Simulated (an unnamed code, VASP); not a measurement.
# AgPbSBr in two plane-wave programs

Wanted: the spread between two codes on one cell, functional and k mesh. The cell is generated by rule, not measured, and may not be a known phase. The cell is taken from a series of runs on this material, whose earlier steps may have relaxed, scaled, displaced or heated it; both programs get it as it stands.

Main program and level: unnamed code; plane waves, with VASP 6.6.1 beside it; PBEsol.

The structure was built from a prototype and need not be the compound's stable phase.

### 1. The starting structure

It takes space group P4/nmm (No. 129, tetragonal). The conventional cell has a = 4.156 Å, b = 4.156 Å, c = 11.239 Å, α = 90.00°, β = 90.00°, γ = 90.00°. Ag has 1 S at 2.51 Å and 5 Br at 2.76 to 2.97 Å nearest. Nearest to Br lie 5 Ag at 2.76 to 2.97 Å and 1 Pb at 3.04 Å. Nearest to Pb lie 5 S at 2.92 to 2.94 Å and 1 Br at 3.04 Å. Nearest to S lie 1 Ag at 2.51 Å and 5 Pb at 2.92 to 2.94 Å. Farther neighbours and most contacts between anions are not listed.

### 2. The unnamed code: relaxation of cell and atoms, PBEsol

The unnamed code runs on its default PAW (the set named soft_2) files.

The relaxed volume is the usual yardstick between codes: in a stiff, nearly cubic crystal its relative difference is about their pressure difference at one cell divided by the bulk modulus.

Contents of input.yaml:

```yaml
crystal:
  lattice:
    - [2.9387940211, 2.9387940211, 0.0]
    - [-2.9387940211, 2.9387940211, 0.0]
    - [0.0, 0.0, 11.2391065963]
  atoms:
    - { symbol: Ag, position: [0.0, 0.0, 0.4818987657] }
    - { symbol: Ag, position: [0.5, 0.5, 0.7681012343] }
    - { symbol: Br, position: [0.5, 0.5, 0.5222930594] }
    - { symbol: Br, position: [1.0, 0.0, 0.7277069406] }
    - { symbol: Pb, position: [0.0, 0.0, -0.0016472724] }
    - { symbol: Pb, position: [0.5, 0.5, 0.2516472724] }
    - { symbol: S, position: [0.5, 0.5, -0.008256892] }
    - { symbol: S, position: [1.0, 0.0, 0.258256892] }
kpoints:
  mp_grid: { grid: [6, 6, 2] }
hamiltonian:
  xc: pbesol
scf:
  occupations: { method: gaussian, width: 0.02 }
output:
  forces: true
  stress: true
  eigenvalues: true
relax:
  adjacent_minimum: "off"
  f_tol: 0.005
  max_steps: 80
  cell: { stress_tol: 0.05 }
```

Started as:

```bash
$ dft run input.yaml --threads 4 --pin off --max-ram 14336MiB --backend cpu --events-out ev --progress --plain --runs-dir out
```

Numbers of over 12 decimals in the logs are rounded to 6 here.

What it wrote:

```text
Engine: dft, aarch64-unknown-linux-gnu
Pseudopotentials: kind: paw
Pseudopotential: Ag, paw, valence charge 19, recommended cutoff 420 eV (normal), Ag.paw
Pseudopotential: Br, paw, valence charge 7, recommended cutoff 420 eV (normal), Br.paw
Pseudopotential: Pb, paw, valence charge 14, recommended cutoff 420 eV (normal), Pb.paw
Pseudopotential: S, paw, valence charge 6, recommended cutoff 420 eV (normal), S.paw
Functional definition: PBEsol
  exchange = pbesol_x
  correlation = pbesol_c
Crystal: 8 atoms, lattice volume = 194.133 Å³
Basis set: ecut = 420 eV, 3773 PW (Γ), exchange–correlation on 60×60×160 points (8 copies of the dense FFT grid, shifted against one another)
Bands: 56, of which v1, the nominal top of the filled ones, is band 46 counted from 1 (45 counted from 0)
Symmetry: 16 space group operations
Space group: P4/nmm (ITA 129), of the structure as read, at distance tolerance 5.8e-5 Å
k-points: 20 of 72
Non-local potential: Ag, projectors of the file, l = 0: 3, l = 1: 2, l = 2: 2, l = 3: 1
Non-local potential: Br, projectors of the file, l = 0: 2, l = 1: 2, l = 2: 2
Non-local potential: Pb, projectors of the file, l = 0: 2, l = 1: 2, l = 2: 2, l = 3: 2
Non-local potential: S, projectors of the file, l = 0: 2, l = 1: 2, l = 2: 2
PAW form: soft (Blöchl's): semilocal exchange-correlation on the pseudo side does not see the compensation charge
PAW frozen core: Ag, regenerated for the run's functional, and the local potential with it (the file was generated under x = pbe(κ = 0.804, μ = 0.219515), c = pbe(β = 0.066725))
PAW frozen core: Br, regenerated for the run's functional, and the local potential with it (the file was generated under x = pbe(κ = 0.804, μ = 0.219515), c = pbe(β = 0.066725))
PAW frozen core: Pb, regenerated for the run's functional, and the local potential with it (the file was generated under x = pbe(κ = 0.804, μ = 0.219515), c = pbe(β = 0.066725))
PAW frozen core: S, regenerated for the run's functional, and the local potential with it (the file was generated under x = pbe(κ = 0.804, μ = 0.219515), c = pbe(β = 0.066725))
PAW one-centre angular grid: Ag, 590 points (default); XC on 64 Gauss nodes
PAW one-centre angular grid: Br, 110 points (default); XC on 64 Gauss nodes
PAW one-centre angular grid: Pb, 590 points (default); XC on 64 Gauss nodes
PAW one-centre angular grid: S, 110 points (default); XC on 64 Gauss nodes
Initial density: superposition of atomic densities (neutral atoms: chi_scale 0, normalization atom), corrected by the library's trained network
Initial wavefunctions: pseudopotential atomic-orbital guess
Functional: x = pbesol(κ = 0.804, μ = 0.123457), c = pbesol(β = 0.046)
SCF iter   1: F=—  HF=-45800.472084 eV  |F-HF|=—  |Δ(HF+E_count)|=         —  Δρ=5.14e-3  dr2=7.40e-2  ethr=1.77e-3  ⟨swp⟩=7.5  Hψ=4725  notcnv=0
preconditioner: auto → Resta (q_TF=auto, 2.409 Å⁻¹)  ε∞=4.9  [insulator: Δε(μ)=0.843 eV  Ē_g=11.790 eV  σ=0.020 eV  W_gap=1.00  n_scr=48 (ndim 8)  ℏωp=23.2 eV  f_vac=0.005  D(μ)=0.00/eV (n_scr^D=0)  ε∞_Penn≈4.9]
SCF iter   2: F=—  HF=-45800.455432 eV  |F-HF|=—  |Δ(HF+E_count)|=   1.67e-2  Δρ=1.59e-3  dr2=6.18e-3  ethr=8.04e-5  ⟨swp⟩=2.2  Hψ=1938  notcnv=0  defer=76
SCF iter   3: F=—  HF=-45800.454106 eV  |F-HF|=—  |Δ(HF+E_count)|=   1.33e-3  Δρ=6.22e-4  dr2=8.50e-4  ethr=6.72e-6  ⟨swp⟩=2.0  Hψ=1518  notcnv=0  defer=76
SCF iter   4: F=—  HF=-45800.454039 eV  |F-HF|=—  |Δ(HF+E_count)|=   6.70e-5  Δρ=2.07e-4  dr2=8.00e-5  ethr=9.24e-7  ⟨swp⟩=2.5  Hψ=1726  notcnv=0  defer=76
SCF iter   5: F=—  HF=-45800.454114 eV  |F-HF|=—  |Δ(HF+E_count)|=   7.47e-5  Δρ=5.63e-5  dr2=7.38e-6  ethr=8.70e-8  ⟨swp⟩=2.2  Hψ=1637  notcnv=0  defer=76
SCF iter   6: F=—  HF=-45800.454119 eV  |F-HF|=—  |Δ(HF+E_count)|=   5.20e-6  Δρ=1.37e-5  dr2=3.84e-7  ethr=8.02e-9  ⟨swp⟩=2.0  Hψ=1531  notcnv=0  defer=76
SCF iter   7: F=-45800.454119 eV  HF=-45800.454119 eV  |F-HF|=5.49e-9  |Δ(HF+E_count)|=   4.25e-7  Δρ=3.30e-6  dr2=3.88e-8  ethr=1.09e-10  ⟨swp⟩=10.6  Hψ=5733  notcnv=0
SCF 1 converged in 7 iterations: F = -45800.454119 eV  dr2 = 3.88e-8
  greatest PAW one-centre occupation: 1.001 electrons in one spin orbital (limit 2), on the Ag atom at site 1 (counted from 0), in its partial waves of l = 0
relax step   1: F+E_penalty+E_count = -45800.45411940 eV  Δ(F+E_penalty+E_count) = +0.000e0 eV  max|allowed force component| = 4.822e-3 eV/Å  Δτ_max = 0.0000 Å  P = -0.020 GPa  Ω = 194.133 Å³  (7 SCF iters, dr2 threshold 1.00e-7 eV, accepted)
Initial density: handed on by an earlier stage of this run
Initial wavefunctions: pseudopotential atomic-orbital guess (no wavefunctions were taken with the density)
iter 1 solved again at ethr=1.61e-7 eV; its pass at ethr=3.10e-3 eV (dr2=1.48e-4 eV) is discarded
SCF iter   1: F=—  HF=-45800.454089 eV  |F-HF|=—  |Δ(HF+E_count)|=         —  Δρ=3.56e-6  dr2=4.56e-8  ethr=1.61e-7  ⟨swp⟩=4.2  Hψ=8288  notcnv=0
eigensolver tolerance schedule: the retry pair's looser diagonalisation over-reported the residual by 3253.05 of it (diagonalisation noise at 0.20 of the residual, at the tolerance the schedule requests for it); recorded, not acted on — ethr = c·dr2/N_el stays at c = 1.0e-1
preconditioner: auto → Resta (q_TF=auto, 2.409 Å⁻¹)  ε∞=4.9  [insulator: Δε(μ)=0.913 eV  Ē_g=11.827 eV  σ=0.020 eV  W_gap=1.00  n_scr=48 (ndim 8)  ℏωp=23.2 eV  f_vac=0.002  D(μ)=0.00/eV (n_scr^D=0)  ε∞_Penn≈4.9]
SCF iter   2: F=—  HF=-45800.454119 eV  |F-HF|=—  |Δ(HF+E_count)|=   3.03e-5  Δρ=1.88e-6  dr2=6.85e-9  ethr=4.95e-11  ⟨swp⟩=3.5  Hψ=2740  notcnv=0
SCF iter   3: F=—  HF=-45800.454119 eV  |F-HF|=—  |Δ(HF+E_count)|=   7.00e-9  Δρ=8.94e-7  dr2=1.73e-9  ethr=7.45e-12  ⟨swp⟩=2.0  Hψ=1496  notcnv=0
SCF iter   4: F=-45800.454119 eV  HF=-45800.454119 eV  |F-HF|=7.28e-12  |Δ(HF+E_count)|=   2.50e-9  Δρ=1.57e-7  dr2=6.60e-11  ethr=1.00e-12  ⟨swp⟩=4.1  Hψ=4843  notcnv=0
SCF 2 converged in 4 iterations: F = -45800.454119 eV  dr2 = 6.60e-11
relax step   2: F+E_penalty+E_count = -45800.45411942 eV  Δ(F+E_penalty+E_count) = -2.112e-8 eV  max|allowed force component| = 4.803e-3 eV/Å  Δτ_max = 0.0000 Å  P = -0.020 GPa  Ω = 194.133 Å³  stress off target by 2.12e-2 GPa  SCF on the basis re-selected at this cell (its energy is not comparable with the rows above)  (4 SCF iters)
basis re-selected at this cell: Δ(F+E_penalty+E_count) = -2.112e-8 eV, ΔP = +0.000 GPa vs the last step (what re-selecting the basis moved, of the pressure what is left beyond the Pulay correction that the steps carried, after the strain that the cell walked since its last selection, with what the two solves' SCF thresholds leave and, on support functions, any second-order correction that the steps lacked; it is no m [...]
SCF converged after 4 iterations
Free energy (F): -45800.454119 eV
Harris-Foulkes:  -45800.454119 eV  (|F-HF|=7.28e-12)
Internal energy: -45800.454119 eV  (E = F + TS)
E sigma→0 (E₀):  -45800.454119 eV
Fermi energy:    9.070924 eV
--- Per-component energies (eV) ---
  E_band       = -824.463620
  E_kinetic    = 2109.924610
  E_local      = -9487.559058  (includes V_loc(G=0)·N_el)
  E_nonlocal   = 1073.981755
  E_hartree    = 4059.457465
  E_xc         = -1518.457507
  E_vxc        = -1113.345567  (∫ρ·V_xc dr)
  E_paw        = -33755.270305  (= ΣΔE_a)
  E_vpaw       = -1526.381135  (= ΣTr[D̂ρ^β])
  E_aug_tail   = 0.000683  (compensation charges beyond the density's cutoff)
  E_ewald      = -8283.609913
  E_core_change = 1.078151  (= ΣΔE_core)
  E_smearing   = -0.000000  (= −TS)
  E_closure    = 0.000000  (closes the sum)
  Σ components = -45800.454119   (vs F -45800.454119, Δ=0.00e0)
--- Forces (eV/Å), atoms counted from 1 ---
  atom   1  Ag     0.00000000     0.00000000     0.00476000
  atom   2  Ag     0.00000000     0.00000000    -0.00476000
  atom   3  Br     0.00000000     0.00000000     0.00426518
  atom   4  Br     0.00000000     0.00000000    -0.00426518
  atom   5  Pb     0.00000000    -0.00000000     0.00163092
  atom   6  Pb     0.00000000    -0.00000000    -0.00163092
  atom   7  S      0.00000000     0.00000000     0.00480320
  atom   8  S      0.00000000     0.00000000    -0.00480320
  max |Σ_I F_I| component: 3.23e-27 eV/Å
--- Stress (GPa, compression-positive) ---
       -0.021204      -0.000000       0.000000
       -0.000000      -0.021204       0.000000
        0.000000       0.000000      -0.016686
  P = ⅓ Tr σ = -0.0197 GPa (-0.197 kbar)
--- Band table (eV; the first three rows and the last of 20) ---
  k-point 0: bands = [... 42 lower, 6.7034, 6.7034, 6.9308, 7.0363, 10.6100, 11.2352, 11.9290, 12.3820, ... 6 higher]
  k-point 1: bands = [... 42 lower, 6.6524, 6.8179, 6.8179, 7.0456, 10.0226, 10.2426, 12.8144, 13.1856, ... 6 higher]
  k-point 2: bands = [... 42 lower, 6.8141, 7.0332, 7.3226, 7.8231, 11.0871, 11.3633, 11.7065, 11.8541, ... 6 higher]
  k-point 19: bands = [... 42 lower, 6.3343, 6.3343, 6.7270, 6.7270, 10.3259, 10.3259, 12.9001, 12.9001, ... 6 higher]
--- Relaxed structure (1 steps of the walk, 1 accepted, 1 SCFs on fresh bases) ---
  F+E_penalty+E_count = -45800.45411942 eV   max|allowed force component| = 4.803e-3 eV/Å   (the final SCF, on the basis selected at the relaxed cell)
  cell:  # Å, volume = 194.1333 Å³
    - [2.9387940211, 2.9387940211, 0.0]
    - [-2.9387940211, 2.9387940211, 0.0]
    - [0.0, 0.0, 11.2391065963]
  atoms:
    - { symbol: Ag, position: [0.0, 0.0, 0.4818987657] }
    - { symbol: Ag, position: [0.5, 0.5, 0.7681012343] }
    - { symbol: Br, position: [0.5, 0.5, 0.5222930594] }
    - { symbol: Br, position: [1.0, 0.0, 0.7277069406] }
    - { symbol: Pb, position: [0.0, 0.0, -0.00164727] }
    - { symbol: Pb, position: [0.5, 0.5, 0.2516472724] }
    - { symbol: S, position: [0.5, 0.5, -0.008256892] }
    - { symbol: S, position: [1.0, 0.0, 0.258256892] }
```

The job ended after 8.2 s (4 threads of Arm Neoverse V1, shared host; peak memory 0.69 GiB).

(Continued in part 2 of 2.)

[Lines on the potential files, build, host, timing and source positions are cut from VASP's logs without a mark.]

[Logs are printed without paths, hosts, clocks, repeated set-up lines and the standing remarks that a program may print on its own settings, such as how far it seeks lower states.]

[Hosts, paths, dates, database ids (printed as entryN), source tags and the programs' standing remarks are cut or masked in the printed files.]

[VASP runs that did not converge can be left out without a line of their own.]
